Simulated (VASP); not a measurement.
# GePd (Pm-3m) in VASP: further runs

Runs on GePd. Level: PBE. Tasks: electric field gradients, single point.

All numbers are computed with VASP 6.6.1; they aren't measurements. Logs are shortened: lines on timing, memory, paths and dates and some standing lists are left out, and cuts for length are marked.

### 1 The cell of the first run

The structure is cubic, space group Pm-3m (No. 221). The conventional cell has a = 3.172 Å, b = 3.172 Å, c = 3.172 Å, α = 90.00°, β = 90.00°, γ = 90.00°. Ge (site symmetry m-3m) has 8 Pd at 2.75 Å and 6 Ge at 3.17 Å within 3.6 Å. Within 3.6 Å of Pd (site symmetry m-3m) lie 8 Ge at 2.75 Å and 6 Pd at 3.17 Å.

### 2 Electric field gradients, PBE

INCAR

```
SYSTEM = GePd
ALGO = Normal
EDIFF = 1E-8
ENCUT = 410
GGA = PE
GGA_COMPAT = .FALSE.
ISIF = 2
ISMEAR = -1
LASPH = .TRUE.
LCHARG = .FALSE.
LEFG = .TRUE.
LREAL = .FALSE.
LWAVE = .FALSE.
NBANDS = 19
NELM = 120
PREC = Accurate
SIGMA = 0.05
```

KPOINTS

```
k-points
0
G
  8 8 8
  0 0 0
```

POSCAR

```
GePd
1.0
    3.1716700000      0.0000000000      0.0000000000
    0.0000000000      3.1716700000      0.0000000000
    0.0000000000      0.0000000000      3.1716700000
Ge Pd
1 1
Direct
    0.0000000000      0.0000000000      0.0000000000
    0.5000000000      0.5000000000      0.5000000000
```

Potentials or basis: VASP PAW PBE potentials, release 64 (Ge_d, Pd).

Started as:

```console
$ cat potpaw_PBE.64/Ge_d/POTCAR potpaw_PBE.64/Pd/POTCAR > POTCAR
$ mpirun -np 1 vasp_std > vasp.out
```

OUTCAR:

```text
SYSTEM = GePd
   EDIFF = 1E-8
   ENCUT = 410
   GGA = PE
   ISIF = 2
   ISMEAR = -1
   LASPH = .TRUE.
   LREAL = .FALSE.
   NELM = 120
   PREC = Accurate

 ion  position               nearest neighbor table
   1  0.000  0.000  0.000-   2 2.75   2 2.75   2 2.75   2 2.75   2 2.75   2 2.75   2 2.75   2 2.75

   2  0.500  0.500  0.500-   1 2.75   1 2.75   1 2.75   1 2.75   1 2.75   1 2.75   1 2.75   1 2.75

  LATTYP: Found a simple cubic cell.
 ALAT       =     3.1716700000

  Lattice vectors:

 A1 = (   3.1716700000,   0.0000000000,   0.0000000000)
 A2 = (   0.0000000000,   3.1716700000,   0.0000000000)
 A3 = (   0.0000000000,   0.0000000000,   3.1716700000)

Analysis of symmetry for initial positions (statically):
=====================================================================
 Subroutine PRICEL returns:
 Original cell was already a primitive cell.

 Routine SETGRP: Setting up the symmetry group for a
 simple cubic supercell.

 Subroutine GETGRP returns: Found 48 space group operations
 (whereof 48 operations were pure point group operations)
 out of a pool of 48 trial point group operations.

The static configuration has the point symmetry O_h .

Analysis of symmetry for dynamics (positions and initial velocities):
=====================================================================
 Subroutine PRICEL returns:
 Original cell was already a primitive cell.

 Routine SETGRP: Setting up the symmetry group for a
 simple cubic supercell.

 Subroutine GETGRP returns: Found 48 space group operations
 (whereof 48 operations were pure point group operations)
 out of a pool of 48 trial point group operations.

The dynamic configuration has the point symmetry O_h .

 Subroutine INISYM returns: Found 48 space group operations
 (whereof 48 operations are pure point group operations),
 and found     1 'primitive' translations

----------------------------------------------------------------------------------------

                                     Primitive cell

  volume of cell :      31.9054

  direct lattice vectors                    reciprocal lattice vectors
     3.171670000  0.000000000  0.000000000     0.315291313  0.000000000  0.000000000
     0.000000000  3.171670000  0.000000000     0.000000000  0.315291313  0.000000000
     0.000000000  0.000000000  3.171670000     0.000000000  0.000000000  0.315291313

  length of vectors
     3.171670000  3.171670000  3.171670000     0.315291313  0.315291313  0.315291313

  position of ions in fractional coordinates (direct lattice)
     0.000000000  0.000000000  0.000000000
     0.500000000  0.500000000  0.500000000

  ion indices of the primitive-cell ions
   primitive index   ion index
                 1           1
                 2           2

----------------------------------------------------------------------------------------

 KPOINTS: k-points

Automatic generation of k-mesh.
 Grid dimensions read from file:
 generate k-points for:    8    8    8

 Generating k-lattice:

  Cartesian coordinates                     Fractional coordinates (reciprocal lattice)
     0.039411414  0.000000000  0.000000000     0.125000000  0.000000000  0.000000000
     0.000000000  0.039411414  0.000000000     0.000000000  0.125000000  0.000000000
     0.000000000  0.000000000  0.039411414     0.000000000  0.000000000  0.125000000

  Length of vectors
     0.039411414  0.039411414  0.039411414

  Shift w.r.t. Gamma in fractional coordinates (k-lattice)
     0.000000000  0.000000000  0.000000000

 Subroutine IBZKPT returns following result:
 ===========================================

 Found     35 irreducible k-points:

 Following reciprocal coordinates:
            Coordinates               Weight
  0.000000  0.000000  0.000000      1.000000
  0.125000  0.000000  0.000000      6.000000
  0.250000  0.000000  0.000000      6.000000
  0.375000  0.000000  0.000000      6.000000
  0.500000  0.000000  0.000000      3.000000
  0.125000  0.125000  0.000000     12.000000
[... 16 lines left out ...]
  0.375000  0.375000  0.125000     24.000000
  0.500000  0.375000  0.125000     24.000000
 [... further k-points ...]
   k-points           NKPTS =     35   k-points in BZ     NKDIM =     35   number of bands    NBANDS=     19
   number of dos      NEDOS =    301   number of ions     NIONS =      2
   total plane-waves  NPLWV =  13824
   dimension x,y,z NGX =    24 NGY =   24 NGZ =   24
   dimension x,y,z NGXF=    48 NGYF=   48 NGZF=   48
   ions per type =               1   1
   NGX,Y,Z   is equivalent  to a cutoff of  12.58, 12.58, 12.58 a.u.
   NGXF,Y,Z  is equivalent  to a cutoff of  25.16, 25.16, 25.16 a.u.
 SYSTEM =  GePd
   PREC   = accura    normal or accurate (medium, high low for compatibility)
   ISTART =      0    job   : 0-new  1-cont  2-samecut
   ICHARG =      2    charge: 1-file 2-atom 10-const
   ISPIN  =      1    spin polarized calculation?
   LNONCOLLINEAR =      F non collinear calculations
   LSORBIT =      F    spin-orbit coupling
   LASPH  =      T    aspherical Exc in radial PAW
   ENCUT  =  410.0 eV  30.13 Ry    5.49 a.u.   5.24  5.24  5.24*2*pi/ulx,y,z
   NELM   =    120;   NELMIN=  2; NELMDL= -5     # of ELM steps
   EDIFF  = 0.1E-07   stopping-criterion for ELM
   LREAL  =      F    real-space projection
   EDIFFG = 0.1E-06   stopping-criterion for IOM
   NSW    =      0    number of steps for IOM
   IBRION =     -1    ionic relax: 0-MD 1-quasi-New 2-CG
   NFREE  =      0    steps in history (QN), initial steepest desc. (CG)
   ISIF   =      2    stress and relaxation
   ISYM   =      2    0-nonsym 1-usesym 2-fastsym
   POTIM  = 0.5000    time-step for ionic-motion
   TEBEG  =    0.0;   TEEND  =   0.0 temperature during run
   PSTRESS=    0.0 pullay stress
   NELECT =      24.0000    total number of electrons
   NUPDOWN=      -1.0000    fix difference up-down
   EMIN   =  10.00;   EMAX   =-10.00  energy-range for DOS
   EFERMI =   0.00;   METHOD = LEGACY
   ISMEAR =    -1;   SIGMA  =   0.05  broadening in eV -4-tet -1-fermi 0-gaus
   EFERMI_NEDOS =   21; number of points for ismear=-14 and -15
   IALGO  =     38    algorithm
   IMIX   =      4    mixing-type and parameters
     AMIX     =   0.40;   BMIX     =  1.00
     AMIX_MAG =   1.60;   BMIX_MAG =  1.00
  volume/ion in A,a.u.               =      15.95       107.65
  Fermi-wavevector in a.u.,A,eV,Ry     =   1.488872  2.813559 30.160561  2.216739
  Thomas-Fermi vector in A             =   2.601852
   LORBIT       =      0    0 simple, 1 ext, 2 COOP (PROOUT), +10 PAW based schemes
   GGA     = PE    functional components
   LHFCALC =     F    Hartree Fock is set to
   AEXX    =    0.0000 exact exchange contribution
   IVDW    =     0    specifies the selected vdW correction
   LEPSILON=     F    determine dielectric tensor
   LRPA    =     F    only Hartree local field effects (RPA)
 non-spin polarized calculation
  energy-cutoff  :      410.00
  volume of cell :       31.91
 maximum number of plane-waves:       624
 NGX is ok and might be reduce to    24
   NGX = 11   NGY = 11   NGZ = 11

 number of electron      24.0000005 magnetization

 Free energy of the ion-electron system (eV)
  ---------------------------------------------------
  ext. energy  EPLUGINS =         0.00000000
  ---------------------------------------------------
  free energy    TOTEN  =       -10.24168907 eV

  energy without entropy =      -10.23596503  energy(sigma->0) =      -10.23882705

 E-fermi :   9.0530     XC(G=0): -12.4303

 val. band max:        8.9215774108   @ k =   0.5000   0.3750   0.1250
 cond. band min:       9.0596625858   @ k =   0.2500   0.2500   0.0000
 fundamental gap:      0.1380851750
 Fermi energy:         9.0529560996

 k-point     1 :       0.0000    0.0000    0.0000
  band No.  band energies     occupation
      1     -15.7353      2.00000
      2     -15.7353      2.00000
      3     -15.6839      2.00000
      4     -15.6839      2.00000
      5     -15.6839      2.00000
      6      -2.9848      2.00000
[... 11 lines left out ...]
     18      27.1615      0.00000
     19      27.1615      0.00000

 k-point     2 :       0.1250    0.0000    0.0000
  band No.  band energies     occupation
      1     -15.7347      2.00000
      2     -15.7272      2.00000
      3     -15.6860      2.00000
      4     -15.6860      2.00000
      5     -15.6835      2.00000
      6      -2.7534      2.00000
[... 11 lines left out ...]
     18      25.6081      0.00000
     19      25.6081      0.00000

 k-point     3 :       0.2500    0.0000    0.0000
  band No.  band energies     occupation
      1     -15.7329      2.00000
      2     -15.7078      2.00000
      3     -15.6909      2.00000
      4     -15.6909      2.00000
      5     -15.6825      2.00000
      6      -2.0819      2.00000
[... 11 lines left out ...]
     18      22.7614      0.00000
     19      22.7614      0.00000

 k-point     4 :       0.3750    0.0000    0.0000
  band No.  band energies     occupation
      1     -15.7314      2.00000
      2     -15.6962      2.00000
      3     -15.6962      2.00000
      4     -15.6887      2.00000
      5     -15.6816      2.00000
      6      -1.0809      2.00000
[... 11 lines left out ...]
     18      20.3009      0.00000
     19      21.3439      0.00000

 k-point     5 :       0.5000    0.0000    0.0000
  band No.  band energies     occupation
      1     -15.7309      2.00000
      2     -15.6982      2.00000
      3     -15.6982      2.00000
      4     -15.6814      2.00000
      5     -15.6808      2.00000
      6      -0.3614      2.00000
[... 11 lines left out ...]
     18      19.0382      0.00000
     19      20.3688      0.00000
[... 334 lines left out ...]
      2     -15.7077      2.00000
      3     -15.6997      2.00000
      4     -15.6935      2.00000
      5     -15.6755      2.00000
      6      -0.3301      2.00000
[... 11 lines left out ...]
     18      21.9830      0.00000
     19      24.1466      0.00000

 k-point    22 :       0.5000    0.2500    0.1250
  band No.  band energies     occupation
      1     -15.7110      2.00000
      2     -15.7072      2.00000
      3     -15.7022      2.00000
      4     -15.6934      2.00000
      5     -15.6679      2.00000
      6       0.1369      2.00000
[... 11 lines left out ...]
     18      22.5170      0.00000
     19      24.4830      0.00000

 k-point    23 :       0.3750    0.3750    0.1250
  band No.  band energies     occupation
      1     -15.7160      2.00000
      2     -15.7012      2.00000
      3     -15.7003      2.00000
      4     -15.6996      2.00000
      5     -15.6623      2.00000
      6       0.2032      2.00000
[... 11 lines left out ...]
     18      22.0238      0.00000
     19      25.0628      0.00000

 k-point    24 :       0.5000    0.3750    0.1250
  band No.  band energies     occupation
      1     -15.7193      2.00000
      2     -15.7027      2.00000
      3     -15.7001      2.00000
      4     -15.6995      2.00000
      5     -15.6558      2.00000
      6       0.4730      2.00000
[... 11 lines left out ...]
     18      23.3011      0.00000
     19      23.6308      0.00000

 [... further k-points ...]

------------------------ aborting loop because EDIFF is reached ----------------------------------------

  FORCE on cell =-STRESS in cart. coord.  units (eV):
  Direction    XX          YY          ZZ          XY          YZ          ZX
  --------------------------------------------------------------------------------------
  -------------------------------------------------------------------------------------
  Total        0.0008001      0.0008001      0.0008001      0.0000000     -0.0000000     -0.0000000
  in kB        0.0401764      0.0401764      0.0401764      0.0000000     -0.0000000     -0.0000000
  external PRESSURE =       0.0401764 kB  Pullay stress =       0.0000000 kB

 VOLUME and BASIS-vectors are now :
 -----------------------------------------------------------------------------
  energy-cutoff  :      410.00
  volume of cell :       31.91
      direct lattice vectors                 reciprocal lattice vectors
     3.171670000  0.000000000  0.000000000     0.315291313  0.000000000  0.000000000
     0.000000000  3.171670000  0.000000000     0.000000000  0.315291313  0.000000000
     0.000000000  0.000000000  3.171670000     0.000000000  0.000000000  0.315291313

 POSITION                                       TOTAL-FORCE (eV/Angst)
 -----------------------------------------------------------------------------------
      0.00000      0.00000      0.00000         0.000000      0.000000      0.000000
      1.58584      1.58584      1.58584         0.000000      0.000000      0.000000
 -----------------------------------------------------------------------------------
    total drift:                                0.000000      0.000000     -0.000000

  FREE ENERGIE OF THE ION-ELECTRON SYSTEM (eV)
  ---------------------------------------------------
  free  energy   TOTEN  =       -10.2416890707 eV

  energy  without entropy=      -10.2359650312  energy(sigma->0) =      -10.23882705

 Electric field gradients (V/A^2)
---------------------------------------------------------------------
 ion       V_xx      V_yy      V_zz      V_xy      V_xz      V_yz
---------------------------------------------------------------------
   1      -0.000    -0.000     0.000    -0.000    -0.000    -0.000
   2      -0.000    -0.000    -0.000    -0.000     0.000     0.000
---------------------------------------------------------------------

 Electric field gradients after diagonalization (V/A^2)
 (convention: |V_zz| > |V_xx| > |V_yy|)
----------------------------------------------------------------------
 ion       V_xx      V_yy      V_zz     asymmetry (V_yy - V_xx)/ V_zz
----------------------------------------------------------------------
   1      -0.000    -0.000     0.000       0.133
   2      -0.000    -0.000    -0.000      -0.462
----------------------------------------------------------------------

           NMR quadrupolar parameters

 Cq : quadrupolar parameter    Cq=e*Q*V_zz/h
 eta: asymmetry parameters     (V_yy - V_xx)/ V_zz
 Q  : nuclear electric quadrupole moment in mb (millibarn)
----------------------------------------------------------------------
 ion       Cq(MHz)       eta       Q (mb)
----------------------------------------------------------------------
   1       0.000       0.133       1.000
   2      -0.000      -0.462       1.000
----------------------------------------------------------------------
```

It took 28 s on 1 thread of AMD EPYC 7R43 (Zen 3), shared host; peak memory 0.11 GiB.

What came out:

```
Free energy                             : -10.2417 eV
Pressure                                : 0.0 GPa
Band gap on the k mesh                  : zero (bands 12 and 13 overlap by 3.97 eV)
Largest electric field gradient by atom : zero within the noise of the run
```

Levels at points of the mesh, in eV from the Fermi level:
```tsv
k point	band 8	band 9	band 10	band 11	band 12	band 13	band 14	band 15	band 16	band 17
(0.00, 0.00, 0.00)	-4.25	-2.35	-2.35	-2.35	2.29	2.29	2.29	6.34	9.39	9.39
(0.50, 0.00, 0.00)	-3.92	-3.54	-3.54	-2.28	-1.13	6.35	6.35	8.08	8.54	9.99
(0.50, 0.50, 0.00)	-3.58	-3.58	-2.98	-2.98	-1.60	-0.48	2.30	5.47	11.84	11.84
(0.50, 0.50, 0.50)	-5.67	-5.08	-1.56	-1.56	3.08	3.08	3.08	3.22	3.22	3.22
```

### 3 Single point, PBE

POSCAR is that of step 2.

INCAR.step1

```
  PREC = Accurate
  ENCUT = 410
  EDIFF = 1E-6
  ISMEAR = -1
  SIGMA = 0.05
  LREAL = False
  LASPH = True
  NELM = 120
  ALGO = Normal
  ISIF = 2
  LWAVE = False
  LCHARG = True
  LMAXMIX = 4
  GGA = PE
  NBANDS = 19
  GGA_COMPAT = False
  NEDOS = 2001
  LORBIT = 11
```

KPOINTS.step1

```
Automatic mesh
0
Gamma
  8 8 8
```

INCAR.step2

```
  PREC = Accurate
  ENCUT = 410
  EDIFF = 1E-6
  ISMEAR = -5
  SIGMA = 0.05
  LREAL = False
  LASPH = True
  NELM = 120
  ALGO = Normal
  ISIF = 2
  LWAVE = False
  LCHARG = False
  LMAXMIX = 4
  GGA = PE
  LORBIT = 11
  NBANDS = 19
  NEDOS = 1001
  ICHARG = 11
  GGA_COMPAT = False
```

KPOINTS.step2

```
Automatic mesh
0
Gamma
  12 12 12
```

Potentials or basis: VASP PAW PBE potentials, release 64 (Ge_d, Pd).

Started as:

```console
$ cat potpaw_PBE.64/Ge_d/POTCAR potpaw_PBE.64/Pd/POTCAR > POTCAR
$ cp INCAR.step1 INCAR
$ cp KPOINTS.step1 KPOINTS
$ mpirun -np 1 vasp_std > vasp.out
$ cp INCAR.step2 INCAR
$ cp KPOINTS.step2 KPOINTS
$ mpirun -np 1 vasp_std > vasp.out
```

Wall time 62 s (1 thread of AMD EPYC 7R43 (Zen 3), shared host); peak memory 0.12 GiB.

Results (log left out):

```yaml
Valence_electrons_inside_the_program's_atomic_spheres: Ge 12.22; Pd 9.46
```

Levels at points of the mesh, in eV from the Fermi level:
```csv
k point,band 8,band 9,band 10,band 11,band 12,band 13,band 14,band 15,band 16,band 17
"(0.00, 0.00, 0.00)",-4.31,-2.40,-2.40,-2.40,2.23,2.23,2.23,6.28,9.33,9.33
"(0.50, 0.00, 0.00)",-3.98,-3.59,-3.59,-2.33,-1.19,6.29,6.29,8.02,8.49,9.93
"(0.50, 0.50, 0.00)",-3.63,-3.63,-3.03,-3.03,-1.66,-0.54,2.24,5.41,11.78,11.78
"(0.50, 0.50, 0.50)",-5.73,-5.14,-1.61,-1.61,3.02,3.02,3.02,3.16,3.16,3.16
```

Caveat: tetrahedron occupations give inexact forces and stress in metals.
